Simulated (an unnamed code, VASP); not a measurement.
# Cross-check of SnO2 between VASP and the unnamed code

One calculation is typed for both programs; each brings its own data sets. How far apart do they land? Of the first pair: The structure shown is the end of the unnamed-code relaxation below.

Calculated with the unnamed code; plane waves, with VASP 6.6.1 beside it; PBE.

## 1. The starting structure

The cell holds 3 atoms: 1 Sn and 2 O. Cell: a = 3.102 Å, b = 3.102 Å, c = 28.700 Å, α = 90.0°, β = 90.0°, γ = 120.0°. Vacuum lies along c.

## 2. The unnamed code: relaxation, PBE

The unnamed code runs on its PAW soft_1 files.

This run makes the geometry at which the two programs are then compared.

Contents of input.yaml:

```yaml
crystal:
  lattice:
    - [3.1015086663, 0.0, 0.0]
    - [-1.5507543331, 2.685985295, 0.0]
    - [0.0, 0.0, 28.7]
  atoms:
    - { symbol: Sn, position: [0.3333333333, 0.6666666667, 0.3484320557] }
    - { symbol: O, position: [0.6666666667, 0.3333333333, 0.3912981121] }
    - { symbol: O, position: [0.6666666667, 0.3333333333, 0.3055659994] }
  periodic: [true, true, false]
kpoints:
  mp_grid: { grid: [12, 12, 1] }
hamiltonian:
  xc: pbe
  pseudopotentials: { kind: paw, paw: { folder: soft_1 } }
scf:
  occupations: { method: gaussian, width: 0.02 }
output:
  forces: true
  stress: true
  eigenvalues: true
  write_density: true
  write_potential: true
  elf: true
  volumetric_format: npy
relax:
  adjacent_minimum: "off"
  f_tol: 0.005
  max_steps: 80
  cell: { stress_2d_tol: 0.02 }
```

Started as:

```bash
$ dft run input.yaml --threads 4 --pin off --max-ram 16384MiB --backend cpu --events-out ev --progress --plain --runs-dir out
```

Numbers of over 12 decimals in the logs are rounded to 6 here.

The program printed:

```text
Engine: dft, aarch64-unknown-linux-gnu
Pseudopotentials: kind: paw
Pseudopotential: Sn, paw, valence charge 14, recommended cutoff 420 eV (normal), soft_1/Sn.paw
Pseudopotential: O, paw, valence charge 6, recommended cutoff 420 eV (normal), soft_1/O.paw
Functional definition: PBE
  parameter kappa = 0.804
  parameter beta = 0.066725
  exchange = pbe_x(kappa = kappa, mu = beta*pi^2/3)
  correlation = pbe_c(beta = beta)
Crystal: 3 atoms, lattice volume = 239.088 Å³
Basis set: ecut = 420 eV, 4631 PW (Γ), exchange–correlation on 48×48×384 points (8 copies of the dense FFT grid, shifted against one another)
Bands: 17, of which v1, the nominal top of the filled ones, is band 13 counted from 1 (12 counted from 0)
Symmetry: 12 space group operations
Space group: P-6m2 (ITA 187), of the structure as read, at distance tolerance 6.2e-5 Å
k-points: 19 of 144 (time reversal used)
Non-local potential: Sn, projectors of the file, l = 0: 2, l = 1: 2, l = 2: 2, l = 3: 1
Non-local potential: O, projectors of the file, l = 0: 2, l = 1: 2, l = 2: 1
PAW form: soft (Blöchl's): semilocal exchange-correlation on the pseudo side does not see the compensation charge
PAW one-centre angular grid: Sn, 590 points (default); XC on 64 Gauss nodes
PAW one-centre angular grid: O, 110 points (default); XC on 64 Gauss nodes
Initial density: superposition of atomic densities (neutral atoms: chi_scale 0, normalization atom)
Initial wavefunctions: pseudopotential atomic-orbital guess
Functional: x = pbe(κ = 0.804, μ = 0.219515), c = pbe(β = 0.066725)
SCF iter   1: F=—  HF=-7160.095119 eV  |F-HF|=—  |Δ(HF+E_count)|=         —  Δρ=6.21e-2  dr2=1.12e1  ethr=3.10e-3  ⟨swp⟩=12.1  Hψ=2761  notcnv=0
preconditioner: auto → none  [insulator: Δε(μ)=2.430 eV  Ē_g=18.635 eV  σ=0.020 eV  W_gap=1.00  n_scr=16 (ndim 8)  ℏωp=12.2 eV  f_vac=0.799  D(μ)=0.00/eV (n_scr^D=0)  ε∞_Penn≈1.4]
SCF iter   2: F=—  HF=-7158.578809 eV  |F-HF|=—  |Δ(HF+E_count)|=    1.52e0  Δρ=5.33e-2  dr2=5.53e0  ethr=3.10e-3  ⟨swp⟩=6.0  Hψ=1358  notcnv=0
preconditioner: auto → LDOS  [insulator: Δε(μ)=0.267 eV  Ē_g=18.924 eV  σ=0.020 eV  W_gap=0.66  n_scr=16 (ndim 8)  ℏωp=12.2 eV  f_vac=0.807  D(μ)=1.44/eV (n_scr^D=8)  ε∞_Penn≈1.4  β→1.0]
SCF iter   3: F=—  HF=-7157.158767 eV  |F-HF|=—  |Δ(HF+E_count)|=    1.42e0  Δρ=5.64e-3  dr2=4.96e-2  ethr=3.10e-3  ⟨swp⟩=5.3  Hψ=1210  notcnv=0
SCF iter   4: F=—  HF=-7157.153202 eV  |F-HF|=—  |Δ(HF+E_count)|=   5.57e-3  Δρ=7.74e-4  dr2=1.68e-3  ethr=1.91e-4  ⟨swp⟩=3.8  Hψ=964  notcnv=0
SCF iter   5: F=—  HF=-7157.152712 eV  |F-HF|=—  |Δ(HF+E_count)|=   4.89e-4  Δρ=2.11e-4  dr2=4.13e-5  ethr=6.46e-6  ⟨swp⟩=4.1  Hψ=902  notcnv=0
SCF iter   6: F=—  HF=-7157.152810 eV  |F-HF|=—  |Δ(HF+E_count)|=   9.81e-5  Δρ=3.99e-5  dr2=2.25e-6  ethr=1.59e-7  ⟨swp⟩=4.1  Hψ=874  notcnv=0
SCF iter   7: F=-7157.152813 eV  HF=-7157.152813 eV  |F-HF|=1.93e-7  |Δ(HF+E_count)|=   2.87e-6  Δρ=5.23e-6  dr2=3.43e-8  ethr=3.85e-10  ⟨swp⟩=20.2  Hψ=4603  notcnv=0
SCF 1 converged in 7 iterations: F = -7157.152813 eV  dr2 = 3.43e-8
  greatest PAW one-centre occupation: 0.995 electrons in one spin orbital (limit 2), on the Sn atom at site 0 (counted from 0), in its partial waves of l = 2
relax step   1: F+E_penalty+E_count = -7157.15281329 eV  Δ(F+E_penalty+E_count) = +0.000e0 eV  max|allowed force component| = 2.131e-4 eV/Å  Δτ_max = 0.0000 Å  P = -0.005 N/m  Ω = 239.088 Å³  fix = [c, alpha, beta]  reactions: c -0.000 N/m  (7 SCF iters, dr2 threshold 1.00e-7 eV, accepted)
Initial density: handed on by an earlier stage of this run
Initial wavefunctions: pseudopotential atomic-orbital guess (no wavefunctions were taken with the density)
iter 1 solved again at ethr=1.39e-7 eV; its pass at ethr=3.10e-3 eV (dr2=3.61e-5 eV) is discarded
SCF iter   1: F=—  HF=-7157.152784 eV  |F-HF|=—  |Δ(HF+E_count)|=         —  Δρ=5.22e-6  dr2=3.32e-8  ethr=1.39e-7  ⟨swp⟩=7.0  Hψ=4879  notcnv=0
preconditioner: auto → none  [insulator: Δε(μ)=0.650 eV  Ē_g=18.665 eV  σ=0.020 eV  W_gap=1.00  n_scr=16 (ndim 8)  ℏωp=12.2 eV  f_vac=0.810  D(μ)=0.00/eV (n_scr^D=0)  ε∞_Penn≈1.4]
SCF iter   2: F=—  HF=-7157.152813 eV  |F-HF|=—  |Δ(HF+E_count)|=   2.91e-5  Δρ=2.09e-6  dr2=5.08e-9  ethr=1.28e-10  ⟨swp⟩=4.7  Hψ=985  notcnv=0
SCF iter   3: F=—  HF=-7157.152813 eV  |F-HF|=—  |Δ(HF+E_count)|=   4.74e-8  Δρ=1.24e-6  dr2=1.56e-9  ethr=1.95e-11  ⟨swp⟩=3.5  Hψ=633  notcnv=0
SCF iter   4: F=—  HF=-7157.152813 eV  |F-HF|=—  |Δ(HF+E_count)|=   3.30e-8  Δρ=4.34e-7  dr2=3.16e-10  ethr=5.99e-12  ⟨swp⟩=3.0  Hψ=622  notcnv=0
SCF iter   5: F=—  HF=-7157.152813 eV  |F-HF|=—  |Δ(HF+E_count)|=   8.94e-9  Δρ=7.79e-8  dr2=4.06e-12  ethr=1.21e-12  ⟨swp⟩=3.5  Hψ=672  notcnv=0
SCF iter   6: F=-7157.152813 eV  HF=-7157.152813 eV  |F-HF|=9.09e-13  |Δ(HF+E_count)|=  7.55e-11  Δρ=1.42e-8  dr2=2.35e-13  ethr=1.00e-12  ⟨swp⟩=13.5  Hψ=2516  notcnv=0
SCF 2 converged in 6 iterations: F = -7157.152813 eV  dr2 = 2.35e-13
relax step   2: F+E_penalty+E_count = -7157.15281330 eV  Δ(F+E_penalty+E_count) = -1.576e-8 eV  max|allowed force component| = 3.600e-4 eV/Å  Δτ_max = 0.0000 Å  P = -0.005 N/m  Ω = 239.088 Å³  fix = [c, alpha, beta]  reactions: c -0.000 N/m  stress off target by 4.92e-3 N/m on what of the cell is left free  SCF on the basis re-selected at this cell (its energy is not comparable with the rows above)  (6 SCF iters)
basis re-selected at this cell: Δ(F+E_penalty+E_count) = -1.576e-8 eV, ΔP = +0.000 N/m vs the last step (what re-selecting the basis moved, of the pressure what is left beyond the Pulay correction that the steps carried, after the strain that the cell walked since its last selection, with what the two solves' SCF thresholds leave and, on support functions, any second-order correction that the steps lacked; it is no m [...]
WARN: The output density's exchange-correlation potential varies sharply where the density is thin. Do not read a vacuum level from v_tot or v_xc, or from such a field of the output density. On a cell that repeats whose density bears no net charge and no dipole along the vacuum's axis use v_es (v_loc + v_h of the components); under efield.dipole_correction with no amplitude use v_es + v_field, which holds any externa [...]
SCF converged after 6 iterations
Free energy (F): -7157.152813 eV
Harris-Foulkes:  -7157.152813 eV  (|F-HF|=9.09e-13)
Internal energy: -7157.152813 eV  (E = F + TS)
E sigma→0 (E₀):  -7157.152813 eV
Fermi energy:    -8.126319 eV
--- Per-component energies (eV) ---
  E_band       = -525.916418
  E_kinetic    = 503.439319
  E_local      = -46079.605365  (includes V_loc(G=0)·N_el)
  E_nonlocal   = 249.414720
  E_hartree    = 22737.436351
  E_xc         = -267.488343
  E_vxc        = -261.181640  (∫ρ·V_xc dr)
  E_paw        = -4696.752619  (= ΣΔE_a)
  E_vpaw       = -412.857833  (= ΣTr[D̂ρ^β])
  E_aug_tail   = 0.001687  (compensation charges beyond the density's cutoff)
  E_ewald      = 20396.401437
  E_smearing   = -0.000000  (= −TS)
  E_closure    = -0.000000  (closes the sum)
  Σ components = -7157.152813   (vs F -7157.152813, Δ=0.00e0)
--- Forces (eV/Å), atoms counted from 1 ---
  atom   1  Sn    -0.00000000     0.00000000    -0.00000000
  atom   2  O      0.00000000    -0.00000000    -0.00036002
  atom   3  O     -0.00000000    -0.00000000     0.00036002
  max |Σ_I F_I| component: 3.70e-17 eV/Å
--- 2D stress c σ (N/m, compression-positive) ---
       -0.004918       0.000000       0.000000
        0.000000      -0.004918       0.000000
        0.000000       0.000000       0.000000
  P = ½ c Tr σ = -0.0049 N/m
--- Band table (eV; the first three rows and the last of 19) ---
  k-point 0: bands = [... 9 lower, -9.8231, -9.2640, -9.2640, -9.1263, -7.8015, -2.7604, -0.3422, -0.1030]
  k-point 1: bands = [... 9 lower, -9.9164, -9.5302, -9.2760, -9.0832, -7.3852, -2.4255, -0.2197, 0.0404]
  k-point 2: bands = [... 9 lower, -10.1652, -10.1563, -9.3086, -8.9749, -6.6207, -1.6010, -0.1627, 0.2817]
  k-point 18: bands = [... 9 lower, -11.6917, -11.4612, -10.3730, -8.4516, -3.7963, -3.6211, 1.2365, 1.9066]
--- Relaxed structure (1 steps of the walk, 1 accepted, 1 SCFs on fresh bases) ---
  F+E_penalty+E_count = -7157.15281330 eV   max|allowed force component| = 3.600e-4 eV/Å   (the final SCF, on the basis selected at the relaxed cell)
  cell:  # Å, volume = 239.0884 Å³
    - [3.101509, -2.8867610028260496e-11, 0.0]
    - [-1.550754, 2.685985, 0.0]
    - [0.0, 0.0, 28.7]
  atoms:
    - { symbol: Sn, position: [0.333333, 0.666667, 0.348432] }
    - { symbol: O, position: [0.666667, 0.333333, 0.391298] }
    - { symbol: O, position: [0.666667, 0.333333, 0.305566] }
```

The job ended after 6.3 s (4 threads of Arm Neoverse V1, shared host; peak memory 0.51 GiB).

In the SCF lines HF is the Harris–Foulkes energy and dr2 the Hartree energy of the density residual, in eV; the loop may stop once dr2 is under the threshold and the program's other checks hold. Hψ counts applications of the Hamiltonian.

## 3. VASP: single point, PBE, relaxed cell, pair 1

The same cell, functional, mesh and smearing now go to VASP, with its own data sets.

Lines of VASP's logs that name or quote its potential files are left out.

Contents of INCAR:

```
SYSTEM = SnO2
PREC = Accurate
ENCUT = 520
EDIFF = 1E-06
NELM = 120
ISMEAR = 0
SIGMA = 0.02
LREAL = .FALSE.
ALGO = Normal
GGA = PE
NBANDS = 19
LORBIT = 11
LWAVE = .FALSE.
LCHARG = .FALSE.
ISIF = 2
LDIPOL = .TRUE.
IDIPOL = 3
DIPOL = 0.5 0.5 0.348
LVHAR = .TRUE.
LASPH = .TRUE.
GGA_COMPAT = .FALSE.
EFERMI = MIDGAP
NELMDL = -8
KPAR = 2
```

Contents of POSCAR:

```
SnO2
1.0
    3.1015086663      0.0000000000      0.0000000000
   -1.5507543331      2.6859852951      0.0000000000
    0.0000000000      0.0000000000     28.7000000000
Sn O
1 2
Direct
    0.3333333333      0.6666666667      0.3484320557
    0.6666666667      0.3333333333      0.3912981121
    0.6666666667      0.3333333333      0.3055659994
```

Contents of KPOINTS:

```
Automatic mesh
0
Gamma
12 12 1
0 0 0
```

The projector-augmented-wave data sets are Sn_d and O (PBE family, release 64).

Started as:

```bash
$ mpirun -np 2 vasp_std
```

The program printed:

```text
[banner, memory and clock lines left out]
running    2 mpi-ranks, on    1 nodes
 distrk:  each k-point on    1 cores,    2 groups
 distr:  one band on    1 cores,    1 groups

 POSCAR found type information on POSCAR SnO
 POSCAR found :  2 types and       3 ions
 LDA part: xc-table for (Slater+PW92), standard interpolation
 POSCAR, INCAR and KPOINTS ok, starting setup
 FFT: planning ... GRIDC
 FFT: planning ... GRID_SOFT
 FFT: planning ... GRID
 WAVECAR not read
 entering main loop
       N       E                     dE             d eps       ncg     rms          rms(c)
DAV:   1     0.242100221694E+03    0.24210E+03   -0.11600E+04   810   0.113E+03
DAV:   2     0.153101482177E+02   -0.22679E+03   -0.22000E+03   993   0.276E+02
DAV:   3    -0.186954323320E+02   -0.34006E+02   -0.33615E+02   883   0.130E+02
DAV:   4    -0.196929493392E+02   -0.99752E+00   -0.99688E+00  1021   0.271E+01
DAV:   5    -0.197089352408E+02   -0.15986E-01   -0.15985E-01   975   0.338E+00
DAV:   6    -0.197094543655E+02   -0.51912E-03   -0.51912E-03   959   0.563E-01
DAV:   7    -0.197094887929E+02   -0.34427E-04   -0.34427E-04  1065   0.123E-01
DAV:   8    -0.197094889460E+02   -0.15312E-06   -0.15300E-06   897   0.817E-03    0.102E+01
DAV:   9    -0.167781012691E+02    0.29314E+01   -0.15029E+01  1121   0.663E+01    0.434E+00
DAV:  10    -0.167622598436E+02    0.15841E-01   -0.10508E+00   781   0.791E+00    0.219E+00
DAV:  11    -0.167319724633E+02    0.30287E-01   -0.14292E-01   984   0.304E+00    0.719E-01
DAV:  12    -0.167269243526E+02    0.50481E-02   -0.18045E-02  1130   0.183E+00    0.146E-01
DAV:  13    -0.167278070759E+02   -0.88272E-03   -0.26042E-03   925   0.495E-01    0.508E-02
DAV:  14    -0.167279436337E+02   -0.13656E-03   -0.50799E-04  1190   0.277E-01    0.228E-02
DAV:  15    -0.167280650175E+02   -0.12138E-03   -0.71325E-05   972   0.713E-02    0.105E-02
DAV:  16    -0.167281492081E+02   -0.84191E-04   -0.15032E-05   984   0.285E-02    0.435E-03
DAV:  17    -0.167282820794E+02   -0.13287E-03   -0.35739E-05   986   0.420E-02    0.613E-03
DAV:  18    -0.167283019559E+02   -0.19876E-04   -0.24142E-06   817   0.186E-02    0.220E-03
DAV:  19    -0.167283189327E+02   -0.16977E-04   -0.18811E-06   770   0.120E-02    0.909E-04
DAV:  20    -0.167283232625E+02   -0.43298E-05   -0.31362E-07   752   0.560E-03    0.534E-04
DAV:  21    -0.167283246113E+02   -0.13488E-05   -0.74909E-08   750   0.182E-03    0.227E-04
DAV:  22    -0.167283250102E+02   -0.39896E-06   -0.26568E-08   713   0.124E-03
   1 F= -.16728325E+02 E0= -.16728325E+02  d E =-.220015-107
```

OUTCAR, selected parts (step 3):

```text
ion  position               nearest neighbor table
   1  0.333  0.667  0.348-   3 2.17   3 2.17   3 2.17   2 2.17   2 2.17   2 2.17
   2  0.667  0.333  0.391-   1 2.17   1 2.17   1 2.17
   3  0.667  0.333  0.306-   1 2.17   1 2.17   1 2.17

  LATTYP: Found a hexagonal cell.
 ALAT       =     3.1015086663
 C/A-ratio  =     9.2535611175

 Subroutine GETGRP returns: Found 12 space group operations
 (whereof  6 operations were pure point group operations)

The static configuration has the point symmetry C_3v.
 The point group associated with its full space group is D_3h.

 Found     19 irreducible k-points:

   k-points           NKPTS =     19   k-points in BZ     NKDIM =     19   number of bands    NBANDS=     19

   dimension x,y,z NGX =    24 NGY =   24 NGZ =  216
   dimension x,y,z NGXF=    48 NGYF=   48 NGZF=  432

   ENCUT  =  520.0 eV  38.22 Ry    6.18 a.u.   5.77  5.77 53.36*2*pi/ulx,y,z

   NELECT =      26.0000    total number of electrons

 k-points in reciprocal lattice and weights: Automatic mesh
   0.00000000  0.00000000  0.00000000       0.007
   0.08333333  0.00000000  0.00000000       0.042
   0.16666667  0.00000000  0.00000000       0.042
   0.25000000  0.00000000  0.00000000       0.042
   0.33333333  0.00000000  0.00000000       0.042
   0.41666667  0.00000000  0.00000000       0.042
   0.50000000  0.00000000  0.00000000       0.021
   0.08333333  0.08333333  0.00000000       0.042
   0.16666667  0.08333333  0.00000000       0.083
[...]
0.33333333  0.25000000  0.00000000       0.083
   0.33333333  0.33333333  0.00000000       0.014

 dipolmoment           0.000000      0.000000     -0.000003 electrons x Angstroem

 average (electrostatic) potential at core
       1-112.3967       2 -80.2966       3 -80.2966

 E-fermi :  -5.9336

 k-point     1 :       0.0000    0.0000    0.0000
  band No.  band energies     occupation
    ...
      9      -7.6267      2.00000
     10      -7.6267      2.00000
     11      -7.0685      2.00000
     12      -7.0685      2.00000
     13      -6.9179      2.00000
     14      -5.6241      0.00000
     15      -0.5669      0.00000
     16       1.8692      0.00000
     17       2.1103      0.00000
     18       2.2332      0.00000
    ...

 k-point     2 :       0.0833    0.0000    0.0000
  band No.  band energies     occupation
    ...
      9      -8.0287      2.00000
     10      -7.7202      2.00000
     11      -7.3347      2.00000
     12      -7.0805      2.00000
     13      -6.8754      2.00000
     14      -5.2052      0.00000
     15      -0.2313      0.00000
     16       1.9924      0.00000
     17       2.2535      0.00000
     18       2.3749      0.00000
    ...

 k-point     3 :       0.1667    0.0000    0.0000
  band No.  band energies     occupation
    ...
      9      -8.7292      2.00000
     10      -7.9694      2.00000
     11      -7.9616      2.00000
     12      -7.1129      2.00000
     13      -6.7671      2.00000
     14      -4.4385      0.00000
     15       0.5947      0.00000
     16       2.0287      0.00000
     17       2.4845      0.00000
     18       2.6802      0.00000
    ...

  Total        0.1766692      0.1766692      0.1176497      0.0000000      0.0000000      0.0000000
  in kB        1.1838942      1.1838942      0.7883932      0.0000000      0.0000000      0.0000000
  external PRESSURE =       1.0520606 kB  Pullay stress =       0.0000000 kB

  energy-cutoff  :      520.00
  volume of cell :      239.09
      direct lattice vectors                 reciprocal lattice vectors
     3.101508666  0.000000000  0.000000000     0.322423732  0.186151429  0.000000000
    -1.550754333  2.685985295  0.000000000     0.000000000  0.372302857  0.000000000
     0.000000000  0.000000000 28.700000000     0.000000000  0.000000000  0.034843206

 POSITION                                       TOTAL-FORCE (eV/Angst)
 -----------------------------------------------------------------------------------
     -0.00000      1.79066     10.00000        -0.000000     -0.000000     -0.000000
      1.55075      0.89533     11.23026         0.000000      0.000000      0.071908
      1.55075      0.89533      8.76974         0.000000      0.000000     -0.071908
 -----------------------------------------------------------------------------------
    total drift:                               -0.000000      0.000000     -0.000027

  FREE ENERGIE OF THE ION-ELECTRON SYSTEM (eV)
  ---------------------------------------------------
  free  energy   TOTEN  =       -16.7283250102 eV

  energy  without entropy=      -16.7283250102  energy(sigma->0) =      -16.72832501

 vacuum level on the upper side and lower side of the slab         2.214         2.214

 total charge
# of ion       s       p       d       tot
------------------------------------------
    1        0.957   1.025  10.245  12.227
    2        1.593   3.341   0.000   4.934
    3        1.593   3.341   0.000   4.934
--------------------------------------------------
tot          4.142   7.707  10.245  22.095

[... 3 further parts left out ...]
```

The gap is read on the k-mesh alone, so it is an upper bound where the band edges lie off the mesh.

## 4. Side by side

Known differences besides the potentials themselves: the unnamed code cuts the interaction across the vacuum, VASP repeats the sheet with a dipole correction (LDIPOL); the cutoff is 420 eV in the unnamed code and 520 eV in VASP. Total energies have different zeros and are not compared.

Compared:

```csv
quantity,unnamed code,VASP,difference
gap on the k mesh (eV),0.650,0.619,+0.031
```

Forces (eV/Å; atoms numbered as in POSCAR):

```
atom      unnamed x, y, z          VASP x, y, z
 Sn1  0.000, 0.000, 0.000   0.000, 0.000, 0.000
  O2  0.000, 0.000, 0.000   0.000, 0.000, 0.072
  O3  0.000, 0.000, 0.000  0.000, 0.000, -0.072
```

The forces differ by 34 meV/Å r.m.s., where the r.m.s. force is 0.000 eV/Å in the unnamed code and 0.034 eV/Å in VASP: the atoms lie near their places of rest in the unnamed code, so a percentage would say little (all taken over all components). A gap on the mesh is an upper bound, since the band edges may lie between its points. Where the cell holds vacuum, a pressure given here is an average over it and none of the material.

## 5. The unnamed code: relaxation, PBE

The two programs are compared at the cell with which this relaxation starts, whose forces are those of its first step.

The structure compared here is the start of the unnamed-code relaxation; VASP solves that cell, so the two are compared at the walk's first step.

input.yaml, the sections that differ from step 2:

```yaml
crystal:
  lattice:
    - [3.32, 0.0, 0.0]
    - [-1.66, 2.8752, 0.0]
    - [0.0, 0.0, 20.0]
  atoms:
    - { symbol: Sn, position: [0.333333, 0.666667, 0.5] }
    - { symbol: O, position: [0.666667, 0.333333, 0.56125] }
    - { symbol: O, position: [0.666667, 0.333333, 0.43875] }
  periodic: [true, true, false]
kpoints:
  mp_grid: { grid: [15, 15, 1] }
scf:
  occupations: { method: gaussian, width: 0.1 }
# hamiltonian, output, relax: as in step 2
```

Started as:

```bash
$ dft run input.yaml --threads 4 --pin off --max-ram 16384MiB --backend cpu --events-out ev --progress --plain --runs-dir out
```

The program printed:

```text
[...]
--- Relaxed structure (7 steps of the walk, 6 accepted, 2 SCFs on fresh bases) ---
[...]
cell:  # Å, volume = 239.0884 Å³
    - [3.101509, 0, 0.0]
    - [-1.550754, 2.685985, 0.0]
    - [0.0, 0.0, 28.700000]
  atoms:
    - { symbol: Sn, position: [0.333333, 0.666667, 0.348432] }
    - { symbol: O, position: [0.666667, 0.333333, 0.391298] }
    - { symbol: O, position: [0.666667, 0.333333, 0.305566] }
[key lines of the parts left out:]
SCF converged after 6 iterations
Free energy (F): -7157.152803 eV
Fermi energy:    -8.110174 eV
P = ½ c Tr σ = -0.0048 N/m
```

It took 37 s on 4 threads of Arm Neoverse V1, shared host; peak memory 0.57 GiB.

(Part 1 of 2 ends here.)

[Lines on the potential files, build, host, timing and source positions are cut from VASP's logs without a mark.]

[Logs are printed without paths, hosts, clocks, repeated set-up lines and the standing remarks that a program may print on its own settings, such as how far it seeks lower states.]

[Hosts, paths, dates, database ids (printed as entryN), source tags and the programs' standing remarks are cut or masked in the printed files.]

[VASP runs that did not converge can be left out without a line of their own.]
